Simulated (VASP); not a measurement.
Method: PBE GGA, VASP's PBE PAW potentials (set 64) (plane waves; VASP).

A VASP calculation is set up with these files.

### INCAR
```
SYSTEM = BaTe(100) slab
PREC = Normal
ENCUT = 400
EDIFF = 1E-6
NELM = 100
ALGO = Normal
LREAL = .FALSE.
LASPH = .TRUE.
ISMEAR = 0
SIGMA = 0.05
GGA = PE
LMAXMIX = 4
LWAVE = .FALSE.
LCHARG = .FALSE.
NELMIN = 4
LDIPOL = .TRUE.
IDIPOL = 3
DIPOL = 0.5 0.5 0.5
LVHAR = .TRUE.
LORBIT = 11
```

**KPOINTS**
```
Automatic
0
gamma
  4 4 1
0 0 0
```

File POSCAR:
```
BaTe(100) slab
1.0
  5.0125986597   0.0000000000   0.0000000000
  0.0000000000   5.0125986597   0.0000000000
  0.0000000000   0.0000000000  29.3682406660
Ba Te
4 4
Cartesian
  0.0000000000   2.5062993299   9.4495880851
  2.5062993299   0.0000000000  12.8740474535
  0.0000000000   2.5062993299  16.4941932125
  2.5062993299   0.0000000000  19.9186525809
  0.0000000000   2.5062993299  12.9095362998
  2.5062993299   0.0000000000   9.3436043512
  0.0000000000   2.5062993299  20.0246363148
  2.5062993299   0.0000000000  16.4587043662
```

POTCAR, in this order: Ba_sv Te (PBE.64 set). Program: vasp_std. Read from the step before: WAVECAR.

Output of the run:

OUTCAR:
```
 ion  position               nearest neighbor table
   1  0.000  0.500  0.322-   5 3.46   6 3.55   6 3.55   6 3.55   6 3.55
   2  0.500  0.000  0.438-   6 3.53   5 3.54   5 3.54   5 3.54   5 3.54   8 3.58
   3  0.000  0.500  0.562-   7 3.53   8 3.54   8 3.54   8 3.54   8 3.54   5 3.58
   4  0.500  0.000  0.678-   8 3.46   7 3.55   7 3.55   7 3.55   7 3.55
   5  0.000  0.500  0.440-   1 3.46   2 3.54   2 3.54   2 3.54   2 3.54   3 3.58
   6  0.500  0.000  0.318-   2 3.53   1 3.55   1 3.55   1 3.55   1 3.55
   7  0.000  0.500  0.682-   3 3.53   4 3.55   4 3.55   4 3.55   4 3.55
   8  0.500  0.000  0.560-   4 3.46   3 3.54   3 3.54   3 3.54   3 3.54   2 3.58
  LATTYP: Found a simple tetragonal cell.
 ALAT       =     5.0125986597
 C/A-ratio  =     5.8588853127
 Subroutine PRICEL returns:
 Original cell was already a primitive cell.
 Subroutine GETGRP returns: Found 16 space group operations
The static configuration has the point symmetry D_2d.
 The point group associated with its full space group is D_4h.
The dynamic configuration has the point symmetry D_2d.
 Subroutine INISYM returns: Found 16 space group operations
 Subroutine IBZKPT returns following result:
 Found      6 irreducible k-points:

 Following reciprocal coordinates:
            Coordinates               Weight
  0.000000  0.000000  0.000000      1.000000
  0.250000  0.000000  0.000000      4.000000
  0.500000  0.000000  0.000000      2.000000
  0.250000  0.250000  0.000000      4.000000
  0.500000  0.250000  0.000000      4.000000
  0.500000  0.500000  0.000000      1.000000
   k-points           NKPTS =      6   k-points in BZ     NKDIM =      6   number of bands    NBANDS=     38
   number of dos      NEDOS =    301   number of ions     NIONS =      8
   total plane-waves  NPLWV = 112896
   dimension x,y,z NGX =    28 NGY =   28 NGZ =  144
   dimension x,y,z NGXF=    56 NGYF=   56 NGZF=  288
   ions per type =               4   4
   PREC   = normal    normal or accurate (medium, high low for compatibility)
   ISTART =      1    job   : 0-new  1-cont  2-samecut
   ICHARG =      0    charge: 1-file 2-atom 10-const
   ISPIN  =      1    spin polarized calculation?
...
```

File OSZICAR:
```
       N       E                     dE             d eps       ncg     rms          rms(c)
DAV:   1    -0.337405288041E+02   -0.33741E+02   -0.68035E-05   492   0.186E-02    0.707E-03
DAV:   2    -0.337405267532E+02    0.20510E-05   -0.55127E-06   482   0.812E-03    0.236E-03
DAV:   3    -0.337405264063E+02    0.34685E-06   -0.13202E-06   380   0.368E-03    0.167E-03
DAV:   4    -0.337405263205E+02    0.85840E-07   -0.34862E-07   324   0.199E-03
   1 F= -.33740526E+02 E0= -.33740526E+02  d E =-.158829E-14
```

OUTCAR:
```
------------------------ aborting loop because EDIFF is reached ----------------------------------------
  FORCE on cell =-STRESS in cart. coord.  units (eV):
  Direction    XX          YY          ZZ          XY          YZ          ZX
  --------------------------------------------------------------------------------------
  Total       -1.5498749     -1.5498749     -0.3114689      0.0000000     -0.0000000      0.0000000
  in kB       -3.3651422     -3.3651422     -0.6762721      0.0000000     -0.0000000      0.0000000
  external PRESSURE =      -2.4688522 kB  Pullay stress =       0.0000000 kB
  volume of cell :      737.91
      direct lattice vectors                 reciprocal lattice vectors
     5.012598660  0.000000000  0.000000000     0.199497320  0.000000000  0.000000000
     0.000000000  5.012598660  0.000000000     0.000000000  0.199497320  0.000000000
     0.000000000  0.000000000 29.368240666     0.000000000  0.000000000  0.034050388
 POSITION                                       TOTAL-FORCE (eV/Angst)
 -----------------------------------------------------------------------------------
      0.00000      2.50630      9.44959         0.000000      0.000000      0.011446
      2.50630      0.00000     12.87405         0.000000      0.000000      0.024906
      0.00000      2.50630     16.49419         0.000000     -0.000000     -0.024906
      2.50630      0.00000     19.91865         0.000000     -0.000000     -0.011446
      0.00000      2.50630     12.90954         0.000000      0.000000      0.025323
      2.50630      0.00000      9.34360         0.000000      0.000000     -0.000639
      0.00000      2.50630     20.02464        -0.000000      0.000000      0.000639
      2.50630      0.00000     16.45870         0.000000     -0.000000     -0.025323
 -----------------------------------------------------------------------------------
    total drift:                               -0.000000     -0.000000      0.000000
  FREE ENERGIE OF THE ION-ELECTRON SYSTEM (eV)
  ---------------------------------------------------
  free  energy   TOTEN  =       -33.7405263205 eV

  energy  without entropy=      -33.7405263205  energy(sigma->0) =      -33.74052632

 total charge

# of ion       s       p       d       tot
------------------------------------------
    1        2.007   5.602   0.246   7.856
    2        2.008   5.608   0.251   7.867
    3        2.008   5.608   0.251   7.867
    4        2.007   5.602   0.246   7.856
    5        1.340   2.119   0.003   3.462
    6        1.341   2.097   0.003   3.440
    7        1.341   2.097   0.003   3.440
    8        1.340   2.119   0.003   3.462
--------------------------------------------------
tot         13.391  30.853   1.006  45.251
```
(Selected blocks of OUTCAR.)

File OUTCAR:
```
 val. band max:       -1.2014016973   @ k =   0.0000   0.0000   0.0000

 cond. band min:       0.4281404181   @ k =   0.0000   0.0000   0.0000


 Fermi energy:        -0.9348093602

 k-point     1 :       0.0000    0.0000    0.0000
  band No.  band energies     occupation
      1     -28.6033      2.00000
      2     -28.6033      2.00000
      3     -28.3544      2.00000
      4     -28.3482      2.00000
      5     -13.9182      2.00000
      6     -13.9127      2.00000
      7     -13.7255      2.00000
      8     -13.7255      2.00000
      9     -13.7250      2.00000
     10     -13.7250      2.00000
     11     -13.6367      2.00000
     12     -13.5548      2.00000
     13     -13.5548      2.00000
     14     -13.5461      2.00000
     15     -13.5238      2.00000
     16     -13.5238      2.00000
     17     -10.6376      2.00000
     18     -10.5201      2.00000
     19     -10.2771      2.00000
     20     -10.2537      2.00000
     21      -2.6070      2.00000
     22      -2.4155      2.00000
     23      -1.9020      2.00000
     24      -1.6427      2.00000
     25      -1.6427      2.00000
     26      -1.5482      2.00000
     27      -1.4925      2.00000
     28      -1.4925      2.00000
     29      -1.2501      2.00000
     30      -1.2501      2.00000
     31      -1.2014      2.00000
     32      -1.2014      2.00000
     33       0.4281      0.00000
     34       0.6891      0.00000
     35       1.1568      0.00000
     36       1.3952      0.00000
     37       1.5323      0.00000
     38       1.8118      0.00000

 k-point     2 :       0.2500    0.0000    0.0000
  band No.  band energies     occupation
      1     -28.6015      2.00000
      2     -28.6015      2.00000
      3     -28.3517      2.00000
      4     -28.3474      2.00000
      5     -13.9285      2.00000
      6     -13.9197      2.00000
      7     -13.8361      2.00000
      8     -13.8295      2.00000
      9     -13.7128      2.00000
     10     -13.7126      2.00000
...
```

Unless said otherwise, spin-orbit coupling is left out, though it shifts the bands of the heavy elements here.

The cell is a thin slab with vacuum, built from BaTe (rock salt): (100) face.
